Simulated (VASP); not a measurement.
Method: r2SCAN meta-GGA with spin-orbit coupling, VASP's PBE PAW potentials (set 64) (plane waves; VASP).

VASP input:

**INCAR**
```
# general
SYSTEM      =  Si2Ru
PREC        =  Accurate
ENCUT       =  400
LREAL       =  .False.
LASPH       =  .True.

# electronic loop
EDIFF       =  1E-6
NELM        =  100
ALGO        =  Normal
LMAXMIX     =  4
LMIXTAU     =  .True.

# smearing
ISMEAR      =  0
SIGMA       =  0.05

# functional
METAGGA     =  R2SCAN
GGA_COMPAT  =  .False.

# spin
MAGMOM      =  0 0 0 0 0 0 0 0 0
LSORBIT     =  .True.

# output
LWAVE       =  .False.
LCHARG      =  .False.
```

**POSCAR**
```
Si2Ru
1
    2.8572180862     0.0000000000     0.0000000000
    0.0000000000     2.8572180862    -0.0000000000
   -0.0000000000     0.0000000000     5.2327398895
Si Ru
2 1
Direct
  0.5000000000   0.5000000000   0.7210193938
  0.5000000000   0.5000000000   0.2789806062
  0.0000000000   1.0000000000   0.0000000000
```

File KPOINTS_OPT:
```
k-points along high-symmetry lines
5
Line-mode
Reciprocal
  0.000000   0.000000   0.000000 ! GAMMA
  0.000000   0.500000   0.000000 ! X

  0.000000   0.500000   0.000000 ! X
  0.500000   0.500000   0.000000 ! M

  0.500000   0.500000   0.000000 ! M
  0.000000   0.000000   0.000000 ! GAMMA

  0.000000   0.000000   0.000000 ! GAMMA
  0.000000   0.000000   0.500000 ! Z

  0.000000   0.000000   0.500000 ! Z
  0.000000   0.500000   0.500000 ! R

  0.000000   0.500000   0.500000 ! R
  0.500000   0.500000   0.500000 ! A

  0.500000   0.500000   0.500000 ! A
  0.000000   0.000000   0.500000 ! Z

  0.000000   0.500000   0.000000 ! X
  0.000000   0.500000   0.500000 ! R

  0.500000   0.500000   0.000000 ! M
  0.500000   0.500000   0.500000 ! A
```

**KPOINTS**
```
Regular mesh
0
Gamma
  10 10 6
```

POTCAR, in this order: Si Ru_pv (PBE.64 set). Program: vasp_ncl.

**Question.** What does the run give for the energy per atom (σ→0), band gap (over mesh and band path)?

**Answer.** 
```json
{
 "energy per atom (σ→0)": "-14.769 eV/atom",
 "band gap (over mesh and band path)": "none (metal, semimetal or under 0.01 eV)"
}
```

**OSZICAR**
```
...
DAV:  11    -0.443061877218E+02   -0.10332E-02   -0.12945E-03  6154   0.337E-01    0.106E-01
DAV:  12    -0.443061701418E+02    0.17580E-04   -0.49253E-04  5470   0.215E-01    0.374E-02
DAV:  13    -0.443063092825E+02   -0.13914E-03   -0.15546E-04  5374   0.136E-01    0.123E-02
DAV:  14    -0.443063130807E+02   -0.37983E-05   -0.17177E-05  6038   0.402E-02    0.967E-03
DAV:  15    -0.443063169465E+02   -0.38658E-05   -0.75384E-06  5360   0.299E-02    0.496E-03
DAV:  16    -0.443063178393E+02   -0.89277E-06   -0.13278E-06  4636   0.127E-02
   1 F= -.44306318E+02 E0= -.44305847E+02  d E =-.942225E-03  mag=    -0.0000    -0.0000    -0.0000
       N       E                     dE             ncg
```

The structure comes from a computed database's Si2Ru entry (P4/mmm); how it stands against other phases isn't given here. It was relaxed first.
